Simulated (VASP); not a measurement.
# Au5C in VASP: single point with PBE

Aim: the single point of Au5C with PBE.

All numbers are computed with VASP 6.6.1; they aren't measurements. Logs are shortened: lines on timing, memory, paths and dates and some standing lists are left out, and cuts for length are marked.

## 1. The cell of the first run

The cell holds a slab with vacuum, 6 atoms: a = 4.080 Å, b = 2.885 Å, c = 24.434 Å, α = 90.00°, β = 90.00°, γ = 90.00°.

## 2. Single point, PBE

Contents of INCAR:

```
SYSTEM = Au5C
PREC = Accurate ; ENCUT = 520
EDIFF = 1E-7 ; ISMEAR = -1
SIGMA = 0.1 ; LREAL = .FALSE.
LASPH = .TRUE. ; NELM = 80
ALGO = Normal ; ISIF = 2
LWAVE = .FALSE. ; LCHARG = .TRUE.
LDIPOL = .TRUE. ; IDIPOL = 3
DIPOL = 0.5 0.5 0.520 ; GGA = PE
LELF = .TRUE. ; LVHAR = .TRUE.
LVACPOTAV = .TRUE. ; NBANDS = 38
```

Contents of KPOINTS:

```
Automatic mesh
0
G
  7 10 1
  0 0 0
```

Contents of POSCAR:

```
Au5C
1.0
    4.0800000000      0.0000000000      0.0000000000
    0.0000000000      2.8849956672      0.0000000000
    0.0000000000      0.0000000000     24.4335675705
Au C
5 1
Direct
    0.0000000000      0.0000000000      0.3683457184
    0.5000000000      0.5000000000      0.4273832629
    0.0000000000      0.0000000000      0.4904591257
    0.5000000000      0.5000000000      0.5520234351
    0.0000000000      0.0000000000      0.6472821281
    0.5000000000      0.5000000000      0.6353758062
```

Potentials or basis: VASP PAW PBE potentials, release 64 (Au, C).

Run with:

```bash
$ cat potpaw_PBE.64/Au/POTCAR potpaw_PBE.64/C/POTCAR > POTCAR
$ mpirun -np 1 vasp_std > vasp.out
```

OUTCAR:

```text
SYSTEM = Au5C
   PREC = Accurate
   ENCUT = 520
   EDIFF = 1E-7
   ISMEAR = -1
   LREAL = .FALSE.
   LASPH = .TRUE.
   NELM = 80
   ISIF = 2
   GGA = PE

 ion  position               nearest neighbor table
   1  0.000  0.000  0.368-   2 2.88   2 2.88   2 2.88   2 2.88   3 2.98
   2  0.500  0.500  0.427-   1 2.88   1 2.88   1 2.88   1 2.88   3 2.94   3 2.94   3 2.94   3 2.94
                             4 3.05
   3  0.000  0.000  0.490-   4 2.92   4 2.92   4 2.92   4 2.92   2 2.94   2 2.94   2 2.94   2 2.94
                             1 2.98
   4  0.500  0.500  0.552-   6 2.04   3 2.92   3 2.92   3 2.92   3 2.92   2 3.05   5 3.41   5 3.41
                             5 3.41   5 3.41
   5  0.000  0.000  0.647-   6 2.52   6 2.52   6 2.52   6 2.52   4 3.41   4 3.41   4 3.41   4 3.41

   6  0.500  0.500  0.635-   4 2.04   5 2.52   5 2.52   5 2.52   5 2.52

  LATTYP: Found a simple orthorhombic cell.
 ALAT       =     2.8849956672
 B/A-ratio  =     1.4142135624
 C/A-ratio  =     8.4691869206

  Lattice vectors:

 A1 = (   0.0000000000,  -2.8849956672,   0.0000000000)
 A2 = (   4.0800000000,   0.0000000000,   0.0000000000)
 A3 = (   0.0000000000,   0.0000000000,  24.4335675705)

Analysis of symmetry for initial positions (statically):
=====================================================================
 Subroutine PRICEL returns:
 Original cell was already a primitive cell.

 Routine SETGRP: Setting up the symmetry group for a
 simple orthorhombic supercell.

 Subroutine GETGRP returns: Found  4 space group operations
 (whereof  4 operations were pure point group operations)
 out of a pool of  8 trial point group operations.

The static configuration has the point symmetry C_2v.

Analysis of symmetry for dynamics (positions and initial velocities):
=====================================================================
 Subroutine PRICEL returns:
 Original cell was already a primitive cell.

 Routine SETGRP: Setting up the symmetry group for a
 simple orthorhombic supercell.

 Subroutine GETGRP returns: Found  4 space group operations
 (whereof  4 operations were pure point group operations)
 out of a pool of  8 trial point group operations.

The dynamic configuration has the point symmetry C_2v.

 Subroutine INISYM returns: Found  4 space group operations
 (whereof  4 operations are pure point group operations),
 and found     1 'primitive' translations

----------------------------------------------------------------------------------------

                                     Primitive cell

  volume of cell :     287.6022

  direct lattice vectors                    reciprocal lattice vectors
     4.080000000  0.000000000  0.000000000     0.245098039  0.000000000  0.000000000
     0.000000000  2.884995667  0.000000000     0.000000000  0.346620971  0.000000000
     0.000000000  0.000000000 24.433567570     0.000000000  0.000000000  0.040927302

  length of vectors
     4.080000000  2.884995667 24.433567570     0.245098039  0.346620971  0.040927302

  position of ions in fractional coordinates (direct lattice)
     0.000000000  0.000000000  0.368345718
     0.500000000  0.500000000  0.427383263
     0.000000000  0.000000000  0.490459126
     0.500000000  0.500000000  0.552023435
     0.000000000  0.000000000  0.647282128
     0.500000000  0.500000000  0.635375806

  ion indices of the primitive-cell ions
   primitive index   ion index
                 1           1
                 2           2
                 3           3
                 4           4
                 5           5
                 6           6

----------------------------------------------------------------------------------------

 KPOINTS: Automatic mesh

Automatic generation of k-mesh.
 Grid dimensions read from file:
 generate k-points for:    7   10    1

 Generating k-lattice:

  Cartesian coordinates                     Fractional coordinates (reciprocal lattice)
     0.035014006  0.000000000  0.000000000     0.142857143  0.000000000  0.000000000
     0.000000000  0.034662097  0.000000000     0.000000000  0.100000000  0.000000000
     0.000000000  0.000000000  0.040927302     0.000000000  0.000000000  1.000000000

  Length of vectors
     0.035014006  0.034662097  0.040927302

  Shift w.r.t. Gamma in fractional coordinates (k-lattice)
     0.000000000  0.000000000  0.000000000

 Subroutine IBZKPT returns following result:
 ===========================================

 Found     24 irreducible k-points:

 Following reciprocal coordinates:
            Coordinates               Weight
  0.000000  0.000000  0.000000      1.000000
  0.142857  0.000000  0.000000      2.000000
  0.285714  0.000000  0.000000      2.000000
  0.428571  0.000000  0.000000      2.000000
  0.000000  0.100000  0.000000      2.000000
  0.142857  0.100000  0.000000      4.000000
[... 16 lines left out ...]
  0.285714  0.500000  0.000000      2.000000
  0.428571  0.500000  0.000000      2.000000
   k-points           NKPTS =     24   k-points in BZ     NKDIM =     24   number of bands    NBANDS=     38
   number of dos      NEDOS =    301   number of ions     NIONS =      6
   total plane-waves  NPLWV = 138240
   dimension x,y,z NGX =    30 NGY =   24 NGZ =  192
   dimension x,y,z NGXF=    60 NGYF=   48 NGZF=  384
   ions per type =               5   1
   NGX,Y,Z   is equivalent  to a cutoff of  12.22, 13.83, 13.06 a.u.
   NGXF,Y,Z  is equivalent  to a cutoff of  24.45, 27.66, 26.13 a.u.
 SYSTEM =  Au5C
   PREC   = accura    normal or accurate (medium, high low for compatibility)
   ISTART =      0    job   : 0-new  1-cont  2-samecut
   ICHARG =      2    charge: 1-file 2-atom 10-const
   ISPIN  =      1    spin polarized calculation?
   LNONCOLLINEAR =      F non collinear calculations
   LSORBIT =      F    spin-orbit coupling
   LASPH  =      T    aspherical Exc in radial PAW
   ENCUT  =  520.0 eV  38.22 Ry    6.18 a.u.   7.59  5.36 45.43*2*pi/ulx,y,z
   NELM   =     80;   NELMIN=  2; NELMDL= -5     # of ELM steps
   EDIFF  = 0.1E-06   stopping-criterion for ELM
   LREAL  =      F    real-space projection
   EDIFFG = 0.1E-05   stopping-criterion for IOM
   NSW    =      0    number of steps for IOM
   IBRION =     -1    ionic relax: 0-MD 1-quasi-New 2-CG
   NFREE  =      0    steps in history (QN), initial steepest desc. (CG)
   ISIF   =      2    stress and relaxation
   ISYM   =      2    0-nonsym 1-usesym 2-fastsym
   POTIM  = 0.5000    time-step for ionic-motion
   TEBEG  =    0.0;   TEEND  =   0.0 temperature during run
   PSTRESS=    0.0 pullay stress
   NELECT =      59.0000    total number of electrons
   NUPDOWN=      -1.0000    fix difference up-down
   EMIN   =  10.00;   EMAX   =-10.00  energy-range for DOS
   EFERMI =   0.00;   METHOD = LEGACY
   ISMEAR =    -1;   SIGMA  =   0.10  broadening in eV -4-tet -1-fermi 0-gaus
   EFERMI_NEDOS =   21; number of points for ismear=-14 and -15
   IALGO  =     38    algorithm
   IMIX   =      4    mixing-type and parameters
     AMIX     =   0.40;   BMIX     =  1.00
     AMIX_MAG =   1.60;   BMIX_MAG =  1.00
  volume/ion in A,a.u.               =      47.93       323.47
  Fermi-wavevector in a.u.,A,eV,Ry     =   0.965520  1.824569 12.683753  0.932230
  Thomas-Fermi vector in A             =   2.095244
   LORBIT       =      0    0 simple, 1 ext, 2 COOP (PROOUT), +10 PAW based schemes
   GGA     = PE    functional components
   LHFCALC =     F    Hartree Fock is set to
   AEXX    =    0.0000 exact exchange contribution
   IVDW    =     0    specifies the selected vdW correction
   LEPSILON=     F    determine dielectric tensor
   LRPA    =     F    only Hartree local field effects (RPA)
 non-spin polarized calculation
  energy-cutoff  :      520.00
  volume of cell :      287.60
 maximum number of plane-waves:      7799
   NGX = 15   NGY = 11   NGZ = 91

 dipolmoment           0.000000      0.000000     -0.257748 electrons x Angstroem

 number of electron      58.9999994 magnetization

 dipolmoment           0.000000      0.000000      0.030494 electrons x Angstroem

 Free energy of the ion-electron system (eV)
  ---------------------------------------------------
  ext. energy  EPLUGINS =         0.00000000
  ---------------------------------------------------
  free energy    TOTEN  =       -19.91723857 eV

  energy without entropy =      -19.82268496  energy(sigma->0) =      -19.86996177

 E-fermi :  -0.7366     XC(G=0):  -4.9725

 val. band max:       -0.8041356517   @ k =   0.1429   0.4000   0.0000
 cond. band min:      -0.6640082671   @ k =   0.2857   0.1000   0.0000
 fundamental gap:      0.1401273846
 Fermi energy:        -0.7366263282

 k-point     1 :       0.0000    0.0000    0.0000
  band No.  band energies     occupation
      1     -12.1868      2.00000
      2      -9.0818      2.00000
      3      -7.1578      2.00000
      4      -6.9829      2.00000
      5      -6.7078      2.00000
      6      -6.2752      2.00000
[... 30 lines left out ...]
     37       4.5835      0.00000
     38       5.0837      0.00000

 k-point     2 :       0.1429    0.0000    0.0000
  band No.  band energies     occupation
      1     -12.0766      2.00000
      2      -8.8850      2.00000
      3      -7.1725      2.00000
      4      -6.9548      2.00000
      5      -6.7278      2.00000
      6      -6.3411      2.00000
[... 30 lines left out ...]
     37       4.3372      0.00000
     38       4.8854      0.00000

 k-point     3 :       0.2857    0.0000    0.0000
  band No.  band energies     occupation
      1     -11.8007      2.00000
      2      -8.3474      2.00000
      3      -7.2320      2.00000
      4      -6.9678      2.00000
      5      -6.7902      2.00000
      6      -6.5315      2.00000
[... 30 lines left out ...]
     37       4.5896      0.00000
     38       5.3323      0.00000

 k-point     4 :       0.4286    0.0000    0.0000
  band No.  band energies     occupation
      1     -11.5403      2.00000
      2      -7.7120      2.00000
      3      -7.3488      2.00000
      4      -7.1070      2.00000
      5      -6.9254      2.00000
      6      -6.5707      2.00000
[... 30 lines left out ...]
     37       4.9921      0.00000
     38       5.7803      0.00000
[... 703 lines left out ...]
      4      -6.6162      2.00000
      5      -6.5428      2.00000
      6      -6.2962      2.00000
[... 30 lines left out ...]
     37       5.8685      0.00000
     38       6.0495      0.00000

 k-point    23 :       0.2857    0.5000    0.0000
  band No.  band energies     occupation
      1     -10.6298      2.00000
      2      -6.9101      2.00000
      3      -6.8445      2.00000
      4      -6.5575      2.00000
      5      -6.2591      2.00000
      6      -6.2557      2.00000
[... 30 lines left out ...]
     37       4.2866      0.00000
     38       5.5006      0.00000

 k-point    24 :       0.4286    0.5000    0.0000
  band No.  band energies     occupation
      1     -10.7410      2.00000
      2      -6.8640      2.00000
      3      -6.8478      2.00000
      4      -6.5399      2.00000
      5      -5.9716      2.00000
      6      -5.9330      2.00000
[... 30 lines left out ...]
     37       3.7183      0.00000
     38       4.5594      0.00000

------------------------ aborting loop because EDIFF is reached ----------------------------------------

  FORCE on cell =-STRESS in cart. coord.  units (eV):
  Direction    XX          YY          ZZ          XY          YZ          ZX
  --------------------------------------------------------------------------------------
  -------------------------------------------------------------------------------------
  Total       -6.3905395     -5.3049413     -0.1963079      0.0000000      0.0000000      0.0000000
  in kB      -35.6004833    -29.5528218     -1.0935939      0.0000000      0.0000000      0.0000000
  external PRESSURE =     -22.0822997 kB  Pullay stress =       0.0000000 kB

 VOLUME and BASIS-vectors are now :
 -----------------------------------------------------------------------------
  energy-cutoff  :      520.00
  volume of cell :      287.60
      direct lattice vectors                 reciprocal lattice vectors
     4.080000000  0.000000000  0.000000000     0.245098039  0.000000000  0.000000000
     0.000000000  2.884995667  0.000000000     0.000000000  0.346620971  0.000000000
     0.000000000  0.000000000 24.433567570     0.000000000  0.000000000  0.040927302

 POSITION                                       TOTAL-FORCE (eV/Angst)
 -----------------------------------------------------------------------------------
      0.00000      0.00000      9.00000         0.000000      0.000000      0.097648
      2.04000      1.44250     10.44250         0.000000      0.000000     -0.087515
      0.00000      0.00000     11.98367         0.000000      0.000000     -0.008138
      2.04000      1.44250     13.48790         0.000000      0.000000     -0.017094
      0.00000      0.00000     15.81541         0.000000      0.000000     -0.001588
      2.04000      1.44250     15.52450         0.000000      0.000000      0.016687
 -----------------------------------------------------------------------------------
    total drift:                                0.000000      0.000000      0.000020

  FREE ENERGIE OF THE ION-ELECTRON SYSTEM (eV)
  ---------------------------------------------------
  free  energy   TOTEN  =       -19.9172385735 eV

  energy  without entropy=      -19.8226849580  energy(sigma->0) =      -19.86996177

 vacuum level on the upper side and lower side of the slab         4.854         4.385
```

It took 13 min on 1 thread of Intel Xeon Platinum 8259CL at 2.50GHz (Skylake/Cascade Lake), shared host; peak memory 0.48 GiB.

What came out:

* Free energy: -19.9172 eV
* Largest force: 0.098 eV/Å
* Band gap on the k mesh: zero (an odd number of electrons rules out a gap without spin polarisation)

Forces on the atoms (eV/Å):
```
Au   0.000  0.000  0.098
Au   0.000  0.000 -0.088
Au   0.000  0.000 -0.008
Au   0.000  0.000 -0.017
Au   0.000  0.000 -0.002
C    0.000  0.000  0.017
```

Caveat: spin-orbit coupling is left out, which moves the levels of the heavy elements.

The gap in the log of VASP goes by the Fermi energy; the results here count the filled bands.